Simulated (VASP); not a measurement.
All values below come from PBEsol GGA, VASP's PBE PAW potentials (set 64) (plane waves; VASP).

The input files of a VASP run:

**KPOINTS**
```
k-points along high-symmetry lines
15
Line-mode
Reciprocal
  0.000000   0.000000   0.000000 ! GAMMA
  0.500000   0.000000   0.500000 ! X

  0.500000   0.000000   0.500000 ! X
  0.625000   0.250000   0.625000 ! U

  0.375000   0.375000   0.750000 ! K
  0.000000   0.000000   0.000000 ! GAMMA

  0.000000   0.000000   0.000000 ! GAMMA
  0.500000   0.500000   0.500000 ! L

  0.500000   0.500000   0.500000 ! L
  0.500000   0.250000   0.750000 ! W

  0.500000   0.250000   0.750000 ! W
  0.500000   0.000000   0.500000 ! X
```

**POSCAR**
```
FeP
1
   -0.0000000000     2.2908100095     2.2908100095
    2.2908100095    -0.0000000000     2.2908100095
    2.2908100095     2.2908100095     0.0000000000
Fe P
1 1
Direct
  0.0000000000   0.0000000000   0.0000000000
  0.5000000000   0.5000000000   0.5000000000
```

**INCAR**
```
ALGO=Normal
EDIFF=1E-7
ENCUT=400
GGA=PS
ICHARG=11
ISMEAR=0
ISPIN=2
LASPH=T
LCHARG=F
LMAXMIX=4
LORBIT=11
LREAL=F
LWAVE=F
MAGMOM=1.1 -0.0
NELM=100
PREC=Accurate
SIGMA=0.05
SYSTEM=FeP
```

POTCAR, in this order: Fe P (PBE.64 set). Program: vasp_std. Read from the step before: CHGCAR.

What VASP printed:

File OSZICAR:
```
       N       E                     dE             d eps       ncg     rms          rms(c)
DAV:   1     0.457210736316E+02    0.45721E+02   -0.52970E+03  4088   0.102E+03
DAV:   2    -0.112632218978E+02   -0.56984E+02   -0.53168E+02  4057   0.202E+02
DAV:   3    -0.136074134882E+02   -0.23442E+01   -0.22761E+01  4383   0.473E+01
DAV:   4    -0.136554769267E+02   -0.48063E-01   -0.47953E-01  4602   0.658E+00
DAV:   5    -0.136565461629E+02   -0.10692E-02   -0.10691E-02  4627   0.101E+00
DAV:   6    -0.136565804001E+02   -0.34237E-04   -0.34236E-04  4751   0.167E-01
DAV:   7    -0.136565816391E+02   -0.12390E-05   -0.12387E-05  4747   0.306E-02
DAV:   8    -0.136565816868E+02   -0.47624E-07   -0.48326E-07  4476   0.546E-03
   1 F= -.13656582E+02 E0= -.13655216E+02  d E =-.273075E-02  mag=     1.0164
```

OUTCAR:
```



 magnetization (x)

# of ion       s       p       d       tot
------------------------------------------
    1        0.030   0.013   1.207   1.250
    2       -0.003  -0.011   0.000  -0.014
--------------------------------------------------
tot          0.028   0.001   1.207   1.236
```
(Selected blocks of OUTCAR.)

OUTCAR:
```
 val. band max:        8.7229687528   @ k =   0.5000   0.1964   0.6964

 cond. band min:       8.7451249819   @ k =   0.5000   0.2143   0.7143



 spin component 1

 k-point     1 :       0.0000    0.0000    0.0000
  band No.  band energies     occupation
      1      -5.8097      1.00000
      2       6.2780      1.00000
      3       6.2780      1.00000
      4       6.2780      1.00000
      5       6.5108      1.00000
      6       6.5108      1.00000
      7      10.2463      0.00000
      8      10.2463      0.00000
      9      10.2463      0.00000
     10      18.9112      0.00000
     11      19.4272      0.00000

 k-point     2 :       0.0357    0.0000    0.0357
  band No.  band energies     occupation
      1      -5.7761      1.00000
      2       6.2594      1.00000
      3       6.2690      1.00000
      4       6.2690      1.00000
      5       6.4191      1.00000
      6       6.5174      1.00000
      7      10.2410      0.00000
      8      10.2410      0.00000
      9      10.2827      0.00000
     10      19.0313      0.00000
     11      19.1219      0.00000

 k-point     3 :       0.0714    0.0000    0.0714
  band No.  band energies     occupation
      1      -5.6759      1.00000
      2       6.1634      1.00000
      3       6.2066      1.00000
      4       6.2459      1.00000
      5       6.2459      1.00000
      6       6.5371      1.00000
      7      10.2209      0.00000
      8      10.2209      0.00000
      9      10.3805      0.00000
     10      18.5865      0.00000
     11      19.3722      0.00000

 k-point     4 :       0.1071    0.0000    0.1071
  band No.  band energies     occupation
      1      -5.5109      1.00000
      2       5.7882      1.00000
      3       6.1224      1.00000
      4       6.2142      1.00000
      5       6.2142      1.00000
      6       6.5688      1.00000
      7      10.1749      0.00000
      8      10.1749      0.00000
...
```

The density is held fixed in this step, so its total energy and stress have no physical meaning. The occupations and magnetic moments printed here come from the k-points of the path alone, not from a full mesh, so they aren't the crystal's moments. This ferromagnetic state is a metal: the "val. band max" and "cond. band min" are only the nearest filled and empty levels on the path, not the edges of a gap.

The structure was generated: FeP was put into the rock salt type (Fm-3m), which need not be its known phase. It was relaxed first, which changed the volume by -30 %.
